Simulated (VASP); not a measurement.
# Al32WO48F6 in VASP: single point with PBE+D3(BJ)

Aim: the single point of Al32WO48F6 with PBE+D3(BJ).

Everything below comes from runs of VASP 6.6.1. Logs are shortened: lines on timing, memory, paths and dates and some standing lists are left out, and cuts for length are marked.

### Step 1. Starting point

The cell holds a slab with vacuum, 87 atoms: a = 9.518 Å, b = 9.518 Å, c = 23.672 Å, α = 90.00°, β = 90.00°, γ = 120.00°.

The cell was built by a generator and needn't be a form met in nature.

### Step 2. Single point, PBE+D3(BJ)

INCAR

```
SYSTEM = Al32WO48F6
PREC = Accurate
ENCUT = 400
EDIFF = 1E-6
ISMEAR = 0
SIGMA = 0.05
LREAL = Auto
LASPH = .True.
NELM = 100
ALGO = Normal
ISIF = 2
LWAVE = .False.
LCHARG = .False.
GGA = PE
IVDW = 12
NBANDS = 269
ISYM = 0
LUSENCCL = .False.
```

KPOINTS

```
regular mesh
0
Gamma
  1 1 1
  0 0 0
```

POSCAR

```
Al32WO48F6
1.0
    9.5180000000      0.0000000000      0.0000000000
   -4.7590000000      8.2428297932      0.0000000000
    0.0000000000      0.0000000000     23.6715122133
Al O F W
32 48 6 1
Direct
    0.0000000000      0.0000000000      0.1970793680
    0.3333333333      0.1666666667      0.3800137447
    0.3333333333      0.1666666667      0.2678822892
    0.1666666667      0.3333333333      0.4508166659
    0.0000000000      0.0000000000      0.3593494775
    0.3333333333      0.1666666667      0.1056121796
    0.1666666667      0.3333333333      0.1764151008
    0.1666666667      0.3333333333      0.2885465564
    0.0000000000      0.5000000000      0.1970793680
    0.3333333333      0.6666666667      0.3800137447
    0.3333333333      0.6666666667      0.2678822892
    0.1666666667      0.8333333333      0.4508166659
    0.0000000000      0.5000000000      0.3593494775
    0.3333333333      0.6666666667      0.1056121796
    0.1666666667      0.8333333333      0.1764151008
    0.1666666667      0.8333333333      0.2885465564
    0.5000000000      0.0000000000      0.1970793680
    0.8333333333      0.1666666667      0.3800137447
    0.8333333333      0.1666666667      0.2678822892
    0.6666666667      0.3333333333      0.4508166659
    0.5000000000      0.0000000000      0.3593494775
    0.8333333333      0.1666666667      0.1056121796
    0.6666666667      0.3333333333      0.1764151008
    0.6666666667      0.3333333333      0.2885465564
    0.5000000000      0.5000000000      0.1970793680
    0.8333333333      0.6666666667      0.3800137447
    0.8333333333      0.6666666667      0.2678822892
    0.6666666667      0.8333333333      0.4508166659
    0.5000000000      0.5000000000      0.3593494775
    0.8333333333      0.6666666667      0.1056121796
    0.6666666667      0.8333333333      0.1764151008
    0.6666666667      0.8333333333      0.2885465564
    0.1531200000      0.0000000000      0.1410136402
    0.0000000000      0.1531200000      0.1410136402
    0.3468800000      0.3468800000      0.1410136402
    0.4864533333      0.1666666667      0.3239480170
    0.3333333333      0.3197866667      0.3239480170
    0.1802133333      0.0135466667      0.3239480170
    0.3468800000      0.0000000000      0.4154152053
    0.0000000000      0.3468800000      0.4154152053
    0.1531200000      0.1531200000      0.4154152053
    0.0135466667      0.3333333333      0.2324808286
    0.1666666667      0.1802133333      0.2324808286
    0.3197866667      0.4864533333      0.2324808286
    0.1531200000      0.5000000000      0.1410136402
    0.0000000000      0.6531200000      0.1410136402
    0.3468800000      0.8468800000      0.1410136402
    0.4864533333      0.6666666667      0.3239480170
    0.3333333333      0.8197866667      0.3239480170
    0.1802133333      0.5135466667      0.3239480170
    0.3468800000      0.5000000000      0.4154152053
    0.0000000000      0.8468800000      0.4154152053
    0.1531200000      0.6531200000      0.4154152053
    0.0135466667      0.8333333333      0.2324808286
    0.1666666667      0.6802133333      0.2324808286
    0.3197866667      0.9864533333      0.2324808286
    0.6531200000      0.0000000000      0.1410136402
    0.5000000000      0.1531200000      0.1410136402
    0.8468800000      0.3468800000      0.1410136402
    0.9864533333      0.1666666667      0.3239480170
    0.8333333333      0.3197866667      0.3239480170
    0.6802133333      0.0135466667      0.3239480170
    0.8468800000      0.0000000000      0.4154152053
    0.5000000000      0.3468800000      0.4154152053
    0.6531200000      0.1531200000      0.4154152053
    0.5135466667      0.3333333333      0.2324808286
    0.6666666667      0.1802133333      0.2324808286
    0.8197866667      0.4864533333      0.2324808286
    0.6531200000      0.5000000000      0.1410136402
    0.5000000000      0.6531200000      0.1410136402
    0.8468800000      0.8468800000      0.1410136402
    0.9864533333      0.6666666667      0.3239480170
    0.8333333333      0.8197866667      0.3239480170
    0.6802133333      0.5135466667      0.3239480170
    0.8468800000      0.5000000000      0.4154152053
    0.5000000000      0.8468800000      0.4154152053
    0.6531200000      0.6531200000      0.4154152053
    0.5135466667      0.8333333333      0.2324808286
    0.6666666667      0.6802133333      0.2324808286
    0.8197866667      0.9864533333      0.2324808286
    0.6666666667      0.8333333333      0.5207488268
    0.8209825439      0.6031370821      0.5545489436
    0.6531249752      0.6531208848      0.6254782460
    0.4852584688      0.7031020547      0.5545523485
    0.8077529422      0.8758083808      0.5545549718
    0.4984926164      0.4304305718      0.5545560315
    0.6531200000      0.6531200000      0.5493483471
```

Potentials or basis: VASP PAW PBE potentials, release 64 (Al, O, F, W_sv).

Run with:

```bash
$ cat potpaw_PBE.64/Al/POTCAR potpaw_PBE.64/O/POTCAR potpaw_PBE.64/F/POTCAR potpaw_PBE.64/W_sv/POTCAR > POTCAR
$ mpirun -np 1 vasp_gam > vasp.out
```

OUTCAR:

```text
SYSTEM = Al32WO48F6
   PREC = Accurate
   ENCUT = 400
   EDIFF = 1E-6
   ISMEAR = 0
   LREAL = Auto
   LASPH = .True.
   NELM = 100
   ISIF = 2
   GGA = PE
   IVDW = 12
   ISYM = 0
 IVDW          = 12

 ion  position               nearest neighbor table
   1  0.000  0.000  0.197-  80 1.85  43 1.85  54 1.85  71 1.97  34 1.97  33 1.97   7 2.79  31 2.79
                            15 2.79  27 3.22   3 3.22  19 3.22
   2  0.333  0.167  0.380-  41 1.85  64 1.85  39 1.85  37 1.97  38 1.97  36 1.97   3 2.65  29 2.79
                             5 2.79  21 2.79   4 3.22  12 3.22  20 3.22
   3  0.333  0.167  0.268-  43 1.85  66 1.85  56 1.85  37 1.97  38 1.97  36 1.97   2 2.65   8 2.79
                            16 2.79  24 2.79  25 3.22   1 3.22  17 3.22
   4  0.167  0.333  0.451-  41 1.85  51 1.85  40 1.85   2 3.22  10 3.22  18 3.22
   5  0.000  0.000  0.359-  38 1.85  73 1.85  60 1.85  41 1.97  52 1.97  63 1.97  26 2.79   2 2.79
                            18 2.79   8 3.22  32 3.22  16 3.22
   6  0.333  0.167  0.106-  35 1.85  33 1.85  58 1.85   7 3.22  15 3.22  23 3.22
   7  0.167  0.333  0.176-  35 1.85  34 1.85  45 1.85  43 1.97  44 1.97  42 1.97   8 2.65   1 2.79
                            25 2.79   9 2.79   6 3.22  14 3.22  22 3.22
   8  0.167  0.333  0.289-  37 1.85  60 1.85  50 1.85  43 1.97  44 1.97  42 1.97   7 2.65   3 2.79
                            11 2.79  19 2.79   5 3.22  29 3.22  13 3.22
   9  0.000  0.500  0.197-  68 1.85  55 1.85  42 1.85  59 1.97  46 1.97  45 1.97  15 2.79  23 2.79
                             7 2.79  19 3.22  11 3.22  27 3.22
  10  0.333  0.667  0.380-  53 1.85  76 1.85  51 1.85  49 1.97  50 1.97  48 1.97  11 2.65  21 2.79
[... 76 lines left out ...]
  69  0.653  0.500  0.141-  30 1.85  23 1.85  25 1.97
  70  0.500  0.653  0.141-  31 1.85  14 1.85  25 1.97
  71  0.847  0.847  0.141-  30 1.85  31 1.85   1 1.97
  72  0.986  0.667  0.324-  13 1.85  16 1.85  26 1.97  27 1.97
  73  0.833  0.820  0.324-   5 1.85  32 1.85  26 1.97  27 1.97
  74  0.680  0.514  0.324-  29 1.85  24 1.85  26 1.97  27 1.97
  75  0.847  0.500  0.415-  20 1.85  26 1.85  13 1.97
  76  0.500  0.847  0.415-  10 1.85  28 1.85  21 1.97
  77  0.653  0.653  0.415-  28 1.85  26 1.85  29 1.97
  78  0.514  0.833  0.232-  11 1.85  17 1.85  32 1.97  31 1.97
  79  0.667  0.680  0.232-  27 1.85  25 1.85  32 1.97  31 1.97
  80  0.820  0.986  0.232-   1 1.85  19 1.85  32 1.97  31 1.97
  81  0.667  0.833  0.521-  85 1.44  28 1.66  84 1.74  87 1.79
  82  0.821  0.603  0.555-  87 1.89
  83  0.653  0.653  0.625-  87 1.80
  84  0.485  0.703  0.555-  81 1.74  87 1.89
  85  0.808  0.876  0.555-  81 1.44  87 1.89
  86  0.498  0.430  0.555-  87 1.89
  87  0.653  0.653  0.549-  81 1.79  83 1.80  84 1.89  82 1.89  86 1.89  85 1.89  28 2.86

IMPORTANT INFORMATION: All symmetrisations will be switched off!
NOSYMM: (Re-)initialisation of all symmetry stuff for point group C_1.

----------------------------------------------------------------------------------------

                                     Primitive cell

  volume of cell :    1857.1545

  direct lattice vectors                    reciprocal lattice vectors
[... 251 lines left out ...]
   IMIX   =      4    mixing-type and parameters
     AMIX     =   0.40;   BMIX     =  1.00
     AMIX_MAG =   1.60;   BMIX_MAG =  1.00
  volume/ion in A,a.u.               =      21.35       144.05
  Fermi-wavevector in a.u.,A,eV,Ry     =   1.013001  1.914294 13.961894  1.026170
  Thomas-Fermi vector in A             =   2.146143
   LORBIT       =      0    0 simple, 1 ext, 2 COOP (PROOUT), +10 PAW based schemes
   GGA     = PE    functional components
   LHFCALC =     F    Hartree Fock is set to
   AEXX    =    0.0000 exact exchange contribution
   IVDW    =    12    specifies the selected vdW correction
   LEPSILON=     F    determine dielectric tensor
   LRPA    =     F    only Hartree local field effects (RPA)
 non-spin polarized calculation
 Gauss-broadening in eV      SIGMA  =   0.05
  energy-cutoff  :      400.00
  volume of cell :     1857.15
 maximum number of plane-waves:     16839
 NGX is ok and might be reduce to    64
   NGX = 31   NGY = 31   NGZ = 77

 number of electron     440.0000057 magnetization

 Free energy of the ion-electron system (eV)
  ---------------------------------------------------
  ext. energy  EPLUGINS =         0.00000000
  ---------------------------------------------------
  free energy    TOTEN  =      -597.28491413 eV

  energy without entropy =     -597.22290684  energy(sigma->0) =     -597.25391048

 E-fermi :   0.2307     XC(G=0):  -5.6375

 val. band max:        0.2032037823   @ k =   0.0000   0.0000   0.0000
 cond. band min:       0.2476888803   @ k =   0.0000   0.0000   0.0000
 fundamental gap:      0.0444850980
 Fermi energy:         0.2307162749

 k-point     1 :       0.0000    0.0000    0.0000
  band No.  band energies     occupation
      1     -77.4185      2.00000
      2     -42.3630      2.00000
      3     -41.7284      2.00000
      4     -41.4995      2.00000
      5     -29.2249      2.00000
      6     -24.9724      2.00000
[... 224 lines left out ...]
    231       2.7412      0.00000
    232       3.9110      0.00000
 [bands above 232 left out]

------------------------ aborting loop because EDIFF is reached ----------------------------------------

 Edisp (eV)  -14.78552

 E8    (eV) :    -5.7274

  FORCE on cell =-STRESS in cart. coord.  units (eV):
  Direction    XX          YY          ZZ          XY          YZ          ZX
  --------------------------------------------------------------------------------------
  -------------------------------------------------------------------------------------
  Total       0.36704   -14.01051   -64.67933    10.03362    -3.44416    15.67115
  in kB       0.31665   -12.08695   -55.79921     8.65606    -2.97130    13.51958
  external pressure =      -22.52 kB  Pullay stress =        0.00 kB

 VOLUME and BASIS-vectors are now :
 -----------------------------------------------------------------------------
  energy-cutoff  :      400.00
  volume of cell :     1857.15
      direct lattice vectors                 reciprocal lattice vectors
     9.518000000  0.000000000  0.000000000     0.105064089  0.060658780 -0.000000000
    -4.759000000  8.242829793  0.000000000     0.000000000  0.121317560  0.000000000
     0.000000000  0.000000000 23.671512213     0.000000000 -0.000000000  0.042244872

 POSITION                                       TOTAL-FORCE (eV/Angst)
 -----------------------------------------------------------------------------------
      0.00000      0.00000      4.66517        -0.005701      0.008743     -1.946165
      2.37950      1.37380      8.99550        -0.006582      0.018984      0.604540
      2.37950      1.37380      6.34118        -0.001587     -0.007757     -0.034245
      0.00000      2.74761     10.67151        -0.007894     -0.021891     -6.229361
      0.00000      0.00000      8.50635        -0.306666      0.096892      2.038709
      2.37950      1.37380      2.50000         0.000651     -0.001624      6.497873
[... 79 lines left out ...]
      2.69623      3.54797     13.12718         0.192540     -0.829343     -0.699014
      3.10820      5.38356     13.00391         0.523400     -4.173448      1.344805
 -----------------------------------------------------------------------------------
    total drift:                               -0.000889     -0.004196     -0.005282

  FREE ENERGIE OF THE ION-ELECTRON SYSTEM (eV)
  ---------------------------------------------------
  free  energy   TOTEN  =      -612.0704354197 eV

  energy  without entropy=     -612.0084281297  energy(sigma->0) =     -612.03943177
```

Wall time 3.2 min (1 × NVIDIA H100 80GB with 1 thread of AMD EPYC 7R13 (Zen 3), shared host); peak memory 1.9 GiB.

Results:

```yaml
Free_energy: -612.0704 eV
Largest_force: 28.664 eV/Å
Band_gap_on_the_k_mesh: 0.04 eV, direct
Dispersion_energy_per_atom: -0.170 eV
```

Forces on the atoms (eV/Å):
```
Al   -0.006   0.009  -1.946
Al   -0.007   0.019   0.605
Al   -0.002  -0.008  -0.034
Al   -0.008  -0.022  -6.229
Al   -0.307   0.097   2.039
Al    0.001  -0.002   6.498
Al   -0.005  -0.010  -0.688
Al   -0.053  -0.053   0.124
Al    0.009  -0.002  -1.942
Al    0.050   0.305   0.738
Al   -0.056   0.040  -0.007
Al    0.062  -0.090  -6.180
Al    0.040  -0.019   1.920
Al   -0.001   0.005   6.496
Al    0.008   0.000  -0.689
Al    0.078  -0.010   0.111
Al    0.002   0.001  -1.939
Al    0.184  -0.220   0.693
Al    0.022  -0.028   0.034
Al    0.137  -0.197  -6.207
Al    0.176  -0.309   2.045
Al   -0.001   0.000   6.501
Al    0.003  -0.009  -0.695
Al    0.028  -0.038   0.085
Al   -0.001  -0.003  -1.958
Al    0.380   0.014   0.394
Al    0.018   0.013  -0.058
Al   -1.113   1.477  -8.310
Al   -0.155  -0.280   1.740
Al    0.000   0.002   6.495
Al   -0.001   0.011  -0.691
Al   -0.040   0.091   0.091
O     1.883   0.611  -1.469
O    -1.471   1.326  -1.472
O    -0.413  -1.934  -1.469
O     0.072  -0.100  -0.117
O     0.092   0.156  -0.119
O    -0.147  -0.023  -0.109
O    -1.867  -0.628   1.480
O     1.459  -1.237   1.458
O     0.382   1.895   1.491
O    -0.100   0.159   0.055
O    -0.058  -0.153   0.073
O     0.177   0.024   0.088
O     1.884   0.614  -1.472
O    -1.470   1.325  -1.469
O    -0.411  -1.939  -1.473
O     0.247  -0.174  -0.062
O    -0.063   0.102  -0.277
O    -0.137  -0.017  -0.130
O    -1.721  -0.634   1.442
O     1.364  -1.335   1.465
O     0.304   1.913   1.463
O    -0.106   0.136   0.092
O    -0.088  -0.167   0.057
O     0.162   0.024   0.072
O     1.883   0.610  -1.472
O    -1.471   1.328  -1.472
O    -0.411  -1.936  -1.472
O     0.144  -0.015  -0.258
O     0.037   0.179  -0.129
O    -0.130   0.022  -0.235
O    -1.609  -0.504   0.918
O     1.457  -1.179   1.405
O     0.291   1.985   1.491
O    -0.096   0.148   0.091
O    -0.085  -0.144   0.067
O     0.155   0.021   0.096
O     1.881   0.613  -1.467
O    -1.469   1.324  -1.468
O    -0.413  -1.939  -1.471
O     0.059  -0.129  -0.116
O     0.037  -0.018  -0.073
O    -0.196   0.028  -0.050
O    -1.941  -0.549   1.432
O     1.153  -1.212   0.736
O     0.546   1.695   2.233
O    -0.087   0.125   0.076
O    -0.069  -0.161   0.093
O     0.183  -0.007   0.064
F   -17.570   2.640 -20.649
F     0.786  -0.424  -0.699
F     0.144   0.016   2.657
F    -5.807  -5.869   4.312
F    22.467   7.628  16.083
F     0.193  -0.829  -0.699
W     0.523  -4.173   1.345
```

Caveat: the cutoff is under 1.25 times the usual one of these potentials, so pressure, stress and relaxed cells hold a basis-set (Pulay) error; spin-orbit coupling is left out, which moves the levels of the heavy elements.
